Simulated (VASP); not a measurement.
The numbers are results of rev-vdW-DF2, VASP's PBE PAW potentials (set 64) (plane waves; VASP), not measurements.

Input for VASP

POSCAR:
```
SrTe
1
    0.0000000000     3.3300000000     3.3300000000
    3.3300000000     0.0000000000     3.3300000000
    3.3300000000     3.3300000000     0.0000000000
Sr Te
1 1
Direct
  0.0000000000   0.0000000000   0.0000000000
  0.5000000000   0.5000000000   0.5000000000
```

### KPOINTS
```
K-points
0
Gamma
  6 6 6
```

INCAR:
```
# general
SYSTEM   = SrTe
PREC     = Accurate
ENCUT    = 520
LREAL    = .False.
LASPH    = .True.

# electronic loop
EDIFF    = 1E-6
NELM     = 100
ALGO     = Normal
LMAXMIX  = 4

# smearing
ISMEAR   = 0
SIGMA    = 0.05

# functional
GGA      = MK
LUSE_VDW = .True.
AGGAC    = 0.0
PARAM1   = 0.1234568
PARAM2   = 0.7114
ZAB_VDW  = -1.8867

# ions
IBRION   = 2
NSW      = 60
ISIF     = 3
EDIFFG   = -0.01

# output
LWAVE    = .False.
LCHARG   = .False.
```

POTCAR, in this order: Sr_sv Te (PBE.64 set). Program: vasp_std.

Unless said otherwise, spin-orbit coupling is left out, though it shifts the bands of the heavy elements here.

Task: Predict the energy per atom (σ→0), band gap (on the k-mesh).

Result: 
| Property | Value |
|---|---|
| energy per atom (σ→0) | -2.345 eV/atom |
| band gap (on the k-mesh) | 1.67 eV |

File OSZICAR:
```
...
DAV:   6    -0.469337085233E+01    0.12160E+00   -0.22852E-01   464   0.260E+00    0.953E+00
DAV:   7    -0.469134675278E+01    0.20241E-02   -0.24289E-01   536   0.304E+00    0.952E-01
DAV:   8    -0.468906732480E+01    0.22794E-02   -0.30777E-02   464   0.869E-01    0.270E-01
DAV:   9    -0.468930406940E+01   -0.23674E-03   -0.10788E-03   496   0.252E-01    0.774E-02
DAV:  10    -0.468943241756E+01   -0.12835E-03   -0.12420E-04   468   0.805E-02    0.204E-02
DAV:  11    -0.468945110005E+01   -0.18682E-04   -0.22369E-05   468   0.348E-02    0.255E-02
DAV:  12    -0.468945144095E+01   -0.34090E-06   -0.14367E-06   476   0.628E-03
   1 F= -.46894514E+01 E0= -.46894514E+01  d E =-.468945E+01
```

The compound is SrTe in the rock salt structure. The relaxation stopped after its first step, since the starting cell was already almost free of stress at this level.
